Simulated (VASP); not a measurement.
Calculation: LDA (Ceperley-Alder, Perdew-Zunger) + U (Dudarev), VASP's LDA PAW potentials (set 64) (plane waves; VASP).

The input files of a VASP run:

POSCAR:
```
CoO
1.0
  2.9048220000   0.0000000000   0.0000000000
 -2.9048220000   2.9048220000   0.0000000000
  0.0000000000   0.0000000000  18.1620000000
Co O
4 4
direct
 -0.0255150000   0.0047010000   0.3304110000
  1.0035010000   0.5020300000   0.4414140000
 -0.0053080000  -0.0017610000   0.5570130000
  1.0082070000   0.5043550000   0.6698690000
  0.0112950000   0.0166480000   0.4433120000
  0.9779640000   0.4753820000   0.3302430000
  0.0013720000   0.0016790000   0.6710990000
  1.0284850000   0.4969660000   0.5566390000
```

**INCAR**
```
EDIFFG = -0.01   ! ionic stop
IBRION = 2   ! conjugate gradients
SYSTEM = CoO
LORBIT = 11
ISMEAR = 1   ! Methfessel-Paxton
MAGMOM = 3.0 3.0 3.0 3.0 0.0 0.0 0.0 0.0
LWAVE = F
LREAL = F   ! projection in real space or not
LDAUJ = 0 0
PREC = Accurate
LDAUU = 3.32 0
ALGO = Normal   ! blocked Davidson
LMAXMIX = 4   ! l cut-off of mixed one-centre charges
EDIFF = 1E-6
SIGMA = 0.272   ! width (eV)
LASPH = T
ISPIN = 2   ! spin-polarised
ENCUT = 240   ! plane-wave cut-off (eV)
LDAUTYPE = 2
LDAUL = 2 -1
NSW = 50
NELM = 100
ISIF = 2
LDAU = T
LCHARG = F
```

File KPOINTS:
```
Regular mesh
0
gamma
 1 1 1
0 0 0
```

POTCAR, in this order: Co O (LDA.64 set). Program: vasp_std.

Output of the run:

### OUTCAR
```
 ion  position               nearest neighbor table
   1  0.974  0.005  0.330-   6 1.93   6 2.05   5 2.05   6 2.07   6 2.18   2 2.83   2 2.84   2 2.92
                             2 2.93
   2  0.004  0.502  0.441-   5 2.01   6 2.02   5 2.04   5 2.07   8 2.09   5 2.10   1 2.83   1 2.84
                             1 2.92   3 2.92   1 2.93   3 2.94   3 2.94   3 2.95
   3  0.995  0.998  0.557-   8 1.98   8 1.99   5 2.07   7 2.07   8 2.12   8 2.13   4 2.88   4 2.90
                             4 2.90   4 2.92   2 2.92   2 2.94   2 2.94   2 2.95
   4  0.008  0.504  0.670-   7 2.04   7 2.05   7 2.06   8 2.06   7 2.07   3 2.88   3 2.90   3 2.90
                             3 2.92
   5  0.011  0.017  0.443-   2 2.01   2 2.04   1 2.05   3 2.07   2 2.07   2 2.10
   6  0.978  0.475  0.330-   1 1.93   2 2.02   1 2.05   1 2.07   1 2.18
   7  0.001  0.002  0.671-   4 2.04   4 2.05   4 2.06   4 2.07   3 2.07
   8  0.028  0.497  0.557-   3 1.98   3 1.99   4 2.06   2 2.09   3 2.12   3 2.13
  LATTYP: Found a simple tetragonal cell.
 ALAT       =     2.9048220000
 C/A-ratio  =     6.2523624511
 Subroutine PRICEL returns:
 Original cell was already a primitive cell.
 Subroutine GETGRP returns: Found  1 space group operations
The static configuration has the point symmetry C_1 .
The dynamic configuration has the point symmetry C_1 .
The overall configuration has the point symmetry C_1 .
 Subroutine INISYM returns: Found  1 space group operations
 Subroutine IBZKPT returns following result:
 Found      1 irreducible k-points:

 Following reciprocal coordinates:
            Coordinates               Weight
  0.000000  0.000000  0.000000      1.000000
   k-points           NKPTS =      1   k-points in BZ     NKDIM =      1   number of bands    NBANDS=     42
   number of dos      NEDOS =    301   number of ions     NIONS =      8
   total plane-waves  NPLWV =  36864
   dimension x,y,z NGX =    16 NGY =   24 NGZ =   96
   dimension x,y,z NGXF=    32 NGYF=   48 NGZF=  192
   ions per type =               4   4
   PREC   = accura    normal or accurate (medium, high low for compatibility)
   ISTART =      0    job   : 0-new  1-cont  2-samecut
   ICHARG =      2    charge: 1-file 2-atom 10-const
   ISPIN  =      2    spin polarized calculation?
   LNONCOLLINEAR =      F non collinear calculations
...
```

OSZICAR:
```
...
  40 F= -.48119594E+02 E0= -.48123011E+02  d E =-.924916E-02  mag=    12.0000
       N       E                     dE             d eps       ncg     rms          rms(c)
DAV:   1    -0.481099033549E+02    0.96894E-02   -0.27425E+00   168   0.838E+00    0.873E-01
DAV:   2    -0.481217386528E+02   -0.11835E-01   -0.78386E-02   204   0.226E+00    0.590E-01
DAV:   3    -0.481229820597E+02   -0.12434E-02   -0.58967E-03   182   0.152E+00    0.351E-01
DAV:   4    -0.481230363556E+02   -0.54296E-04   -0.20105E-03   176   0.120E+00    0.274E-01
DAV:   5    -0.481233822292E+02   -0.34587E-03   -0.67699E-04   228   0.548E-01    0.670E-02
DAV:   6    -0.481234725892E+02   -0.90360E-04   -0.26630E-04   192   0.174E-01    0.512E-02
DAV:   7    -0.481234774982E+02   -0.49090E-05   -0.76098E-05   174   0.165E-01    0.250E-02
DAV:   8    -0.481235012928E+02   -0.23795E-04   -0.13948E-05   206   0.621E-02    0.174E-02
DAV:   9    -0.481235166902E+02   -0.15397E-04   -0.76792E-06   182   0.655E-02    0.146E-02
DAV:  10    -0.481235258390E+02   -0.91488E-05   -0.51251E-06   180   0.416E-02    0.648E-03
DAV:  11    -0.481235281639E+02   -0.23249E-05   -0.26118E-06   150   0.210E-02    0.506E-03
DAV:  12    -0.481235289389E+02   -0.77498E-06   -0.66465E-07   106   0.120E-02
  41 F= -.48123529E+02 E0= -.48126836E+02  d E =-.393529E-02  mag=    12.0000
       N       E                     dE             d eps       ncg     rms          rms(c)
DAV:   1    -0.481233159176E+02    0.21225E-03   -0.56496E-02   168   0.120E+00    0.126E-01
DAV:   2    -0.481235547486E+02   -0.23883E-03   -0.16080E-03   186   0.334E-01    0.874E-02
DAV:   3    -0.481235800131E+02   -0.25265E-04   -0.13659E-04   174   0.237E-01    0.524E-02
DAV:   4    -0.481235832939E+02   -0.32807E-05   -0.43148E-05   174   0.176E-01    0.395E-02
DAV:   5    -0.481235960359E+02   -0.12742E-04   -0.14608E-05   216   0.794E-02    0.964E-03
DAV:   6    -0.481235980417E+02   -0.20059E-05   -0.58586E-06   176   0.258E-02    0.776E-03
DAV:   7    -0.481235982049E+02   -0.16313E-06   -0.15925E-06   120   0.244E-02
  42 F= -.48123598E+02 E0= -.48126894E+02  d E =-.400455E-02  mag=    12.0000
       N       E                     dE             d eps       ncg     rms          rms(c)
DAV:   1    -0.481227747489E+02    0.82329E-03   -0.35080E-01   168   0.302E+00    0.290E-01
DAV:   2    -0.481241935617E+02   -0.14188E-02   -0.10538E-02   184   0.828E-01    0.198E-01
DAV:   3    -0.481243071490E+02   -0.11359E-03   -0.81812E-04   172   0.571E-01    0.135E-01
DAV:   4    -0.481243080752E+02   -0.92622E-06   -0.22917E-04   176   0.402E-01    0.883E-02
DAV:   5    -0.481243783322E+02   -0.70257E-04   -0.99214E-05   236   0.188E-01    0.379E-02
DAV:   6    -0.481243876553E+02   -0.93232E-05   -0.34926E-05   198   0.104E-01    0.218E-02
DAV:   7    -0.481243891761E+02   -0.15208E-05   -0.12045E-05   176   0.815E-02    0.132E-02
DAV:   8    -0.481243910932E+02   -0.19171E-05   -0.22798E-06   134   0.327E-02    0.677E-03
DAV:   9    -0.481243942495E+02   -0.31562E-05   -0.16078E-06   106   0.170E-02    0.434E-03
DAV:  10    -0.481243952575E+02   -0.10080E-05   -0.11477E-06   118   0.121E-02    0.271E-03
DAV:  11    -0.481243954865E+02   -0.22901E-06   -0.36751E-07   106   0.596E-03
  43 F= -.48124395E+02 E0= -.48127703E+02  d E =-.797282E-03  mag=    12.0000
       N       E                     dE             d eps       ncg     rms          rms(c)
DAV:   1    -0.481241892929E+02    0.20596E-03   -0.67540E-02   168   0.133E+00    0.127E-01
DAV:   2    -0.481244619352E+02   -0.27264E-03   -0.20212E-03   192   0.357E-01    0.857E-02
DAV:   3    -0.481244841633E+02   -0.22228E-04   -0.14924E-04   172   0.239E-01    0.584E-02
DAV:   4    -0.481244847809E+02   -0.61757E-06   -0.42734E-05   176   0.173E-01    0.391E-02
DAV:   5    -0.481244976520E+02   -0.12871E-04   -0.18923E-05   212   0.854E-02    0.165E-02
DAV:   6    -0.481244995142E+02   -0.18622E-05   -0.67738E-06   182   0.429E-02    0.919E-03
DAV:   7    -0.481244998418E+02   -0.32761E-06   -0.20254E-06   134   0.345E-02
  44 F= -.48124500E+02 E0= -.48127812E+02  d E =-.901637E-03  mag=    12.0000
       N       E                     dE             d eps       ncg     rms          rms(c)
DAV:   1    -0.481240449950E+02    0.45452E-03   -0.13740E-01   168   0.187E+00    0.208E-01
DAV:   2    -0.481246221470E+02   -0.57715E-03   -0.37730E-03   186   0.585E-01    0.146E-01
DAV:   3    -0.481246960332E+02   -0.73886E-04   -0.50411E-04   178   0.474E-01    0.994E-02
DAV:   4    -0.481246913644E+02    0.46688E-05   -0.12449E-04   178   0.291E-01    0.588E-02
DAV:   5    -0.481247237148E+02   -0.32350E-04   -0.34021E-05   212   0.104E-01    0.252E-02
DAV:   6    -0.481247288549E+02   -0.51401E-05   -0.12200E-05   192   0.343E-02    0.960E-03
DAV:   7    -0.481247296227E+02   -0.76775E-06   -0.18143E-06   136   0.213E-02
  45 F= -.48124730E+02 E0= -.48128059E+02  d E =-.229781E-03  mag=    12.0000
       N       E                     dE             d eps       ncg     rms          rms(c)
DAV:   1    -0.481247305265E+02   -0.16716E-05   -0.22560E-04   172   0.776E-02    0.970E-03
DAV:   2    -0.481247321000E+02   -0.15735E-05   -0.81051E-06   192   0.424E-02    0.102E-02
DAV:   3    -0.481247321235E+02   -0.23488E-07   -0.20380E-06   134   0.344E-02
  46 F= -.48124732E+02 E0= -.48128063E+02  d E =-.232282E-03  mag=    12.0000
       N       E                     dE             d eps       ncg     rms          rms(c)
DAV:   1    -0.481246554697E+02    0.76630E-04   -0.35488E-02   168   0.945E-01    0.103E-01
DAV:   2    -0.481247849811E+02   -0.12951E-03   -0.84778E-04   184   0.241E-01    0.661E-02
DAV:   3    -0.481248028436E+02   -0.17863E-04   -0.85555E-05   178   0.187E-01    0.470E-02
DAV:   4    -0.481248017448E+02    0.10988E-05   -0.27660E-05   180   0.139E-01    0.298E-02
DAV:   5    -0.481248094801E+02   -0.77353E-05   -0.90094E-06   192   0.593E-02    0.112E-02
DAV:   6    -0.481248104392E+02   -0.95910E-06   -0.33269E-06   176   0.208E-02
  47 F= -.48124810E+02 E0= -.48128138E+02  d E =-.783158E-04  mag=    12.0000
       N       E                     dE             d eps       ncg     rms          rms(c)
DAV:   1    -0.481247906848E+02    0.18795E-04   -0.84435E-03   168   0.461E-01    0.503E-02
DAV:   2    -0.481248225879E+02   -0.31903E-04   -0.20450E-04   192   0.117E-01    0.324E-02
DAV:   3    -0.481248270676E+02   -0.44797E-05   -0.20318E-05   176   0.904E-02    0.231E-02
DAV:   4    -0.481248270617E+02    0.58844E-08   -0.65684E-06   176   0.675E-02
  48 F= -.48124827E+02 E0= -.48128153E+02  d E =-.949383E-04  mag=    12.0000
       N       E                     dE             d eps       ncg     rms          rms(c)
DAV:   1    -0.481246797234E+02    0.14734E-03   -0.33596E-02   168   0.920E-01    0.100E-01
DAV:   2    -0.481248027374E+02   -0.12301E-03   -0.80204E-04   192   0.234E-01    0.654E-02
DAV:   3    -0.481248197012E+02   -0.16964E-04   -0.79270E-05   176   0.179E-01    0.459E-02
DAV:   4    -0.481248192670E+02    0.43420E-06   -0.26109E-05   180   0.135E-01    0.298E-02
DAV:   5    -0.481248271022E+02   -0.78352E-05   -0.89534E-06   184   0.617E-02    0.990E-03
DAV:   6    -0.481248280529E+02   -0.95074E-06   -0.31906E-06   168   0.210E-02
  49 F= -.48124828E+02 E0= -.48128152E+02  d E =-.959294E-04  mag=    12.0000
       N       E                     dE             d eps       ncg     rms          rms(c)
DAV:   1    -0.481247775365E+02    0.49566E-04   -0.14193E-02   168   0.598E-01    0.645E-02
DAV:   2    -0.481248279574E+02   -0.50421E-04   -0.33603E-04   188   0.156E-01    0.423E-02
DAV:   3    -0.481248345437E+02   -0.65862E-05   -0.35368E-05   180   0.124E-01    0.297E-02
DAV:   4    -0.481248335985E+02    0.94511E-06   -0.10863E-05   180   0.875E-02    0.182E-02
DAV:   5    -0.481248352614E+02   -0.16628E-05   -0.32616E-06   138   0.342E-02    0.669E-03
DAV:   6    -0.481248354617E+02   -0.20034E-06   -0.12224E-06   108   0.160E-02
  50 F= -.48124835E+02 E0= -.48128161E+02  d E =-.103338E-03  mag=    12.0000
```

File OUTCAR:
```
------------------------ aborting loop because EDIFF is reached ----------------------------------------
  FORCE on cell =-STRESS in cart. coord.  units (eV):
  Direction    XX          YY          ZZ          XY          YZ          ZX
  --------------------------------------------------------------------------------------
  Total      -37.4297705    -39.0302236    -45.4541136     -0.0281231     -0.4151287      0.0662100
  in kB     -391.3136745   -408.0457893   -475.2050574     -0.2940164     -4.3400094      0.6921994
  external PRESSURE =    -424.8548404 kB  Pullay stress =       0.0000000 kB
  volume of cell :      153.25
      direct lattice vectors                 reciprocal lattice vectors
     2.904822000  0.000000000  0.000000000     0.344255173  0.344255173  0.000000000
    -2.904822000  2.904822000  0.000000000     0.000000000  0.344255173  0.000000000
     0.000000000  0.000000000 18.162000000     0.000000000  0.000000000  0.055060015
 POSITION                                       TOTAL-FORCE (eV/Angst)
 -----------------------------------------------------------------------------------
      0.00399      2.57027      6.48569        -0.001666      0.001704     -0.001691
      1.45571      1.36432      7.93922        -0.003330     -0.005438      0.004295
     -0.00496      0.08863     10.22309         0.009148     -0.003827     -0.009512
     -1.45896      1.78672     11.67587         0.008721      0.008648      0.010955
      0.00468      0.02369      8.21753        -0.009167      0.001328      0.004035
      1.45754      0.99203      6.23089        -0.004510      0.005595      0.004193
     -0.00449      0.46038     11.93057         0.006464     -0.009492      0.008033
      1.45131      1.42842      9.94513        -0.005661      0.001482     -0.020306
 -----------------------------------------------------------------------------------
    total drift:                                0.002297      0.000172     -0.000140
  FREE ENERGIE OF THE ION-ELECTRON SYSTEM (eV)
  ---------------------------------------------------
  free  energy   TOTEN  =       -48.1248354617 eV

  energy  without entropy=      -48.1348112976  energy(sigma->0) =      -48.12816074

 total charge

# of ion       s       p       d       tot
------------------------------------------
    1        0.339   0.555   7.273   8.167
    2        0.420   0.619   7.265   8.305
    3        0.421   0.620   7.266   8.307
    4        0.339   0.555   7.274   8.168
    5        1.690   3.742   0.000   5.432
    6        1.653   3.716   0.000   5.369
    7        1.653   3.717   0.000   5.369
    8        1.690   3.742   0.000   5.432
--------------------------------------------------
tot          8.204  17.267  29.078  54.549

 magnetization (x)

# of ion       s       p       d       tot
------------------------------------------
    1        0.003   0.020   2.488   2.510
    2        0.028   0.027   2.501   2.556
    3        0.028   0.027   2.500   2.556
    4        0.003   0.020   2.487   2.510
    5        0.044   0.336   0.000   0.380
    6        0.021   0.378   0.000   0.399
    7        0.021   0.378   0.000   0.399
    8        0.044   0.337   0.000   0.380
--------------------------------------------------
tot          0.193   1.522   9.976  11.691
```
(Selected blocks of OUTCAR.)

### CONTCAR
```
CoO
   1.00000000000000
     2.9048219999999998    0.0000000000000000    0.0000000000000000
    -2.9048219999999998    2.9048219999999998    0.0000000000000000
     0.0000000000000000    0.0000000000000000   18.1619999999999990
  Co              O
     4     4
Direct
     0.8862008520809903    0.8848281408104636    0.3571024180774114
     0.9708118762711418    0.4696749561454522    0.4371333063335193
     0.0288050342892040    0.0305109877810249    0.5628835482661121
     0.1128322915770093    0.6150875994826045    0.6428738202365246
     0.0097683128417391    0.0081569953143265    0.4524573954354584
     0.8432801899715772    0.3415131620647056    0.3430729465169094
     0.1569425755693873    0.1584881574804117    0.6568975442153201
     0.9913598673989552    0.4917400009210112    0.5475790209187380
```

stdout:
```
...
DAV:   5    -0.481248094801E+02   -0.77353E-05   -0.90094E-06   192   0.593E-02    0.112E-02
DAV:   6    -0.481248104392E+02   -0.95910E-06   -0.33269E-06   176   0.208E-02
  47 F= -.48124810E+02 E0= -.48128138E+02  d E =-.783158E-04  mag=    12.0000
 trial-energy change:   -0.000078  1 .order   -0.000074   -0.000101   -0.000046
 step:   1.6289(harm=  2.0194)  dis= 0.00199  next Energy=   -48.124822 (dE=-0.901E-04)
 bond charge predicted
       N       E                     dE             d eps       ncg     rms          rms(c)
DAV:   1    -0.481247906848E+02    0.18795E-04   -0.84435E-03   168   0.461E-01    0.503E-02
DAV:   2    -0.481248225879E+02   -0.31903E-04   -0.20450E-04   192   0.117E-01    0.324E-02
DAV:   3    -0.481248270676E+02   -0.44797E-05   -0.20318E-05   176   0.904E-02    0.231E-02
DAV:   4    -0.481248270617E+02    0.58844E-08   -0.65684E-06   176   0.675E-02
  48 F= -.48124827E+02 E0= -.48128153E+02  d E =-.949383E-04  mag=    12.0000
 curvature:  -1.16 expect dE=-0.545E-04 dE for cont linesearch -0.230E-05
 ZBRENT: increasing intervall
 opt :   2.6965  next Energy=   -48.124816 (dE=-0.840E-04)
 bond charge predicted
       N       E                     dE             d eps       ncg     rms          rms(c)
DAV:   1    -0.481246797234E+02    0.14734E-03   -0.33596E-02   168   0.920E-01    0.100E-01
DAV:   2    -0.481248027374E+02   -0.12301E-03   -0.80204E-04   192   0.234E-01    0.654E-02
DAV:   3    -0.481248197012E+02   -0.16964E-04   -0.79270E-05   176   0.179E-01    0.459E-02
DAV:   4    -0.481248192670E+02    0.43420E-06   -0.26109E-05   180   0.135E-01    0.298E-02
DAV:   5    -0.481248271022E+02   -0.78352E-05   -0.89534E-06   184   0.617E-02    0.990E-03
DAV:   6    -0.481248280529E+02   -0.95074E-06   -0.31906E-06   168   0.210E-02
  49 F= -.48124828E+02 E0= -.48128152E+02  d E =-.959294E-04  mag=    12.0000
 curvature:   5.54 expect dE= 0.740E-03 dE for cont linesearch  0.375E-04
 ZBRENT: bracketing found
 ZBRENT: interpolating
 opt :   2.0039  next Energy=   -48.124830 (dE=-0.979E-04)
 bond charge predicted
       N       E                     dE             d eps       ncg     rms          rms(c)
DAV:   1    -0.481247775365E+02    0.49566E-04   -0.14193E-02   168   0.598E-01    0.645E-02
DAV:   2    -0.481248279574E+02   -0.50421E-04   -0.33603E-04   188   0.156E-01    0.423E-02
DAV:   3    -0.481248345437E+02   -0.65862E-05   -0.35368E-05   180   0.124E-01    0.297E-02
DAV:   4    -0.481248335985E+02    0.94511E-06   -0.10863E-05   180   0.875E-02    0.182E-02
DAV:   5    -0.481248352614E+02   -0.16628E-05   -0.32616E-06   138   0.342E-02    0.669E-03
DAV:   6    -0.481248354617E+02   -0.20034E-06   -0.12224E-06   108   0.160E-02
  50 F= -.48124835E+02 E0= -.48128161E+02  d E =-.103338E-03  mag=    12.0000
 curvature:  -0.44 expect dE=-0.287E-04 dE for cont linesearch -0.107E-06
 trial: gam= 0.75448 g(F)=  0.647E-04 g(S)=  0.000E+00 ort = 0.559E-05 (trialstep = 0.113E+01)
 search vector abs. value=  0.147E-03
```

The run did not converge; its last values are not results.

The relaxation used up its 50 ionic steps with forces still above 0.01 eV/Å. A single k-point is also far too coarse for a sheet with an in-plane repeat of 2.9 Å, and 240 eV is a low cut-off for oxygen, so the energies, stress, moments and distorted structure could not be trusted even if the forces had converged. The cell was held fixed. At this cut-off the stress carries a Pulay error, which pulls relaxed volumes low. The cell holds a wide vacuum, so values per volume refer to the whole cell. The moments were started parallel, and other spin orders were not tried in this run.

The cell is a sheet with vacuum, built from a generated structure.
